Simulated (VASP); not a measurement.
**AgB2Pd3 (a cell with a defect): density of states with LDA**

AgB2Pd3 (a cell with a defect):

```xyz
6
Lattice="4.8784 0.0180 0.0007 0.0197 5.3503 -0.0007 0.0004 -0.0004 3.2584" Properties=species:S:1:pos:R:3 pbc="T T T"
Pd    1.2436    1.8696    3.2054
Pd    3.6424    3.4811    3.1344
Pd    3.6277    0.7653    1.5514
Ag    1.1922    4.5205    1.7070
B     4.8900    5.3167    0.0068
B     2.5654    2.6866    1.5674
```

The cell was built by a generator and needn't be a form met in nature.

* Program: VASP 6.6.1
* Task: density of states
* Functional: LDA
* Potentials or basis: VASP PAW LDA potentials, release 64 (Pd, Ag, B)
* Cutoff: 520 eV
* k mesh: 4 × 4 × 6, shifted
* Occupations: fermi-dirac, width 0.1 eV
* Spin: no spin polarisation
* Dipole correction: no
* k mesh for the DOS: 6 × 6 × 9
* Occupations for the DOS: tetrahedron
* Further INCAR settings: ALGO = Fast; EDIFF = 1e-07

```json
{
  "Valence electrons inside the program's atomic spheres": "Pd 9.37, 9.54, 9.44; Ag 9.97; B 1.68, 1.69"
}
```

Levels at points of the mesh, in eV from the Fermi level:
| k point | band 21 | band 22 | band 23 | band 24 | band 25 | band 26 | band 27 | band 28 |
| --- | --- | --- | --- | --- | --- | --- | --- | --- |
| (0.00, 0.00, 0.00) | -1.89 | -1.77 | -0.76 | 0.46 | 0.84 | 2.06 | 2.32 | 3.12 |
| (0.50, 0.00, 0.00) | -1.85 | -1.80 | -1.75 | -1.53 | 1.33 | 1.57 | 3.76 | 4.43 |
| (0.00, 0.50, 0.00) | -2.37 | -1.91 | -0.05 | 0.48 | 1.00 | 1.59 | 3.78 | 4.28 |
| (0.50, 0.50, 0.00) | -2.17 | -1.98 | -1.87 | -1.59 | 3.18 | 3.44 | 4.09 | 4.70 |

States per cell in windows of 1 eV (zero at the Fermi level; states under -8 eV left out):
```
from (eV)  total  Pd3_d  Pd1_d  Pd2_d  Ag4_d  B5_p  B6_p
     -8.0   0.11   0.01   0.00   0.01   0.02  0.00  0.00
     -7.0   4.17   0.24   0.17   0.32   2.08  0.24  0.11
     -6.0   7.30   0.64   0.38   0.69   3.78  0.17  0.22
     -5.0   6.62   1.11   1.01   1.42   1.25  0.16  0.32
     -4.0   8.88   2.14   1.90   2.43   0.69  0.14  0.12
     -3.0   9.71   2.81   3.10   2.24   0.51  0.08  0.07
     -2.0   4.27   1.10   1.48   0.83   0.12  0.07  0.05
     -1.0   2.02   0.33   0.33   0.35   0.10  0.10  0.07
      0.0   1.27   0.15   0.17   0.15   0.08  0.10  0.07
      1.0   3.22   0.34   0.36   0.33   0.18  0.32  0.28
      2.0   3.07   0.31   0.28   0.30   0.13  0.37  0.37
      3.0   1.12   0.10   0.08   0.10   0.05  0.17  0.14
      4.0   0.30   0.01   0.03   0.04   0.01  0.02  0.07
```

Wall time 3.3 min on 1 thread of AMD EPYC 9R45 (Zen 5), on a shared host, peak memory 0.41 GiB.
